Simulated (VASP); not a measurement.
OSZICAR of a VASP run on Sr (fcc):

OSZICAR:
```
       N       E                     dE             d eps       ncg     rms          rms(c)
DAV:   1     0.366751055346E+02    0.36675E+02   -0.50405E+03   522   0.966E+02
DAV:   2    -0.174063992711E+00   -0.36849E+02   -0.36622E+02   575   0.166E+02
DAV:   3    -0.162203931650E+01   -0.14480E+01   -0.14369E+01   762   0.275E+01
DAV:   4    -0.169825324227E+01   -0.76214E-01   -0.76165E-01   784   0.499E+00
DAV:   5    -0.169974246944E+01   -0.14892E-02   -0.14890E-02   791   0.527E-01    0.121E+01
DAV:   6    -0.169504932778E+01    0.46931E-02   -0.74476E-03   626   0.118E+00    0.677E+00
DAV:   7    -0.169176964520E+01    0.32797E-02   -0.13678E-02   591   0.152E+00    0.297E-01
DAV:   8    -0.169173821991E+01    0.31425E-04   -0.20361E-03   799   0.266E-01    0.138E-01
DAV:   9    -0.169175434592E+01   -0.16126E-04   -0.22940E-05   751   0.518E-02    0.412E-02
DAV:  10    -0.169176672935E+01   -0.12383E-04   -0.14496E-05   676   0.461E-02    0.348E-02
DAV:  11    -0.169176610986E+01    0.61949E-06   -0.74791E-07   762   0.855E-03    0.863E-03
DAV:  12    -0.169176583876E+01    0.27110E-06   -0.85833E-08   523   0.303E-03    0.454E-03
DAV:  13    -0.169176582813E+01    0.10628E-07   -0.13428E-08   337   0.111E-03
   1 F= -.16917658E+01 E0= -.16911940E+01  d E =-.114359E-02
```

Problem. Which electronic solver shows in the log?

Solution. It is blocked Davidson (ALGO = Normal, or the opening steps of other solvers). The INCAR had ALGO = Normal.

Problem. Can the final energy be trusted as converged?

Solution. The run converged. It stopped with EDIFF = 1E-7, NELM = 100 (AM05 GGA, plane waves, VASP's PBE PAW potentials (set 64)).

The compound is Sr in the fcc structure. It was relaxed first, which changed the volume by -5 %.
